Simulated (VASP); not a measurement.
Level of theory: PBE GGA with D4 dispersion, VASP's PBE PAW potentials (set 64) (plane waves; VASP).

VASP ran on this input.

File KPOINTS:
```
k-points along high-symmetry lines
15
Line-mode
Reciprocal
  0.000000   0.000000   0.000000 ! GAMMA
  0.500000   0.000000   0.500000 ! X

  0.500000   0.000000   0.500000 ! X
  0.625000   0.250000   0.625000 ! U

  0.375000   0.375000   0.750000 ! K
  0.000000   0.000000   0.000000 ! GAMMA

  0.000000   0.000000   0.000000 ! GAMMA
  0.500000   0.500000   0.500000 ! L

  0.500000   0.500000   0.500000 ! L
  0.500000   0.250000   0.750000 ! W

  0.500000   0.250000   0.750000 ! W
  0.500000   0.000000   0.500000 ! X
```

INCAR:
```
! general
SYSTEM  = YN
PREC    = Accurate
ENCUT   = 520
LREAL   = .FALSE.   ! projection in real space or not
LASPH   = .TRUE.   ! aspherical one-centre terms
ICHARG  = 11

! electronic loop
EDIFF   = 1E-7   ! SCF stop (eV)
NELM    = 100   ! most electronic steps
ALGO    = Normal   ! blocked Davidson
LMAXMIX = 4

! smearing
ISMEAR  = 0   ! Gaussian
SIGMA   = 0.05   ! width (eV)

! functional
GGA     = PE
IVDW    = 13

! output
LWAVE   = .FALSE.
LCHARG  = .FALSE.
LORBIT  = 11   ! lm-projected
```

### POSCAR
```
YN
1
    0.0000000000     2.4336919425     2.4336919425
    2.4336919425     0.0000000000     2.4336919425
    2.4336919425     2.4336919425     0.0000000000
Y N
1 1
Direct
  0.0000000000   0.0000000000   0.0000000000
  0.5000000000   0.5000000000   0.5000000000
```

POTCAR, in this order: Y_sv N (PBE.64 set). Program: vasp_std. Read from the step before: CHGCAR.

The run wrote:

File OSZICAR:
```
       N       E                     dE             d eps       ncg     rms          rms(c)
DAV:   1     0.528434004342E+02    0.52843E+02   -0.87903E+03  2160   0.134E+03
DAV:   2    -0.124251975277E+02   -0.65269E+02   -0.60196E+02  2696   0.249E+02
DAV:   3    -0.157336467382E+02   -0.33084E+01   -0.31475E+01  3020   0.455E+01
DAV:   4    -0.158517083171E+02   -0.11806E+00   -0.11759E+00  2840   0.776E+00
DAV:   5    -0.158539449949E+02   -0.22367E-02   -0.22363E-02  2868   0.896E-01
DAV:   6    -0.158539931100E+02   -0.48115E-04   -0.48114E-04  2912   0.101E-01
DAV:   7    -0.158539935684E+02   -0.45845E-06   -0.45893E-06  2792   0.964E-03
DAV:   8    -0.158539935820E+02   -0.13550E-07   -0.13554E-07  1904   0.109E-03
   1 F= -.16464225E+02 E0= -.16464116E+02  d E =-.218278E-03
```

OUTCAR:
```
 val. band max:        4.2334271251   @ k =   0.0000   0.0000   0.0000

 cond. band min:       4.3987612306   @ k =   0.5000   0.0000   0.5000



 k-point     1 :       0.0000    0.0000    0.0000
  band No.  band energies     occupation
      1     -36.5411      2.00000
      2     -16.1729      2.00000
      3     -16.1729      2.00000
      4     -16.1729      2.00000
      5      -8.7144      2.00000
      6       4.2334      1.98880
      7       4.2334      1.98880
      8       4.2334      1.98880
      9       7.3948      0.00000
     10       7.3948      0.00000
     11       7.3948      0.00000
     12       8.5092      0.00000

 k-point     2 :       0.0357    0.0000    0.0357
  band No.  band energies     occupation
      1     -36.5390      2.00000
      2     -16.1904      2.00000
      3     -16.1773      2.00000
      4     -16.1773      2.00000
      5      -8.6827      2.00000
      6       4.0483      2.00000
      7       4.2027      1.99934
      8       4.2027      1.99934
      9       7.3307      0.00000
     10       7.4807      0.00000
     11       7.4807      0.00000
     12       8.6013      0.00000

 k-point     3 :       0.0714    0.0000    0.0714
  band No.  band energies     occupation
      1     -36.5329      2.00000
      2     -16.2407      2.00000
      3     -16.1901      2.00000
      4     -16.1901      2.00000
      5      -8.5928      2.00000
      6       3.5934      2.00000
      7       4.1224      2.00000
      8       4.1224      2.00000
      9       7.1507      0.00000
     10       7.7246      0.00000
     11       7.7246      0.00000
     12       8.7698      0.00000

 k-point     4 :       0.1071    0.0000    0.1071
  band No.  band energies     occupation
      1     -36.5230      2.00000
      2     -16.3176      2.00000
      3     -16.2106      2.00000
      4     -16.2106      2.00000
      5      -8.4588      2.00000
      6       3.0390      2.00000
      7       4.0182      2.00000
...
```

The density is held fixed in this step, so its total energy and stress have no physical meaning.

The compound is YN in the rock salt structure. It was relaxed first.
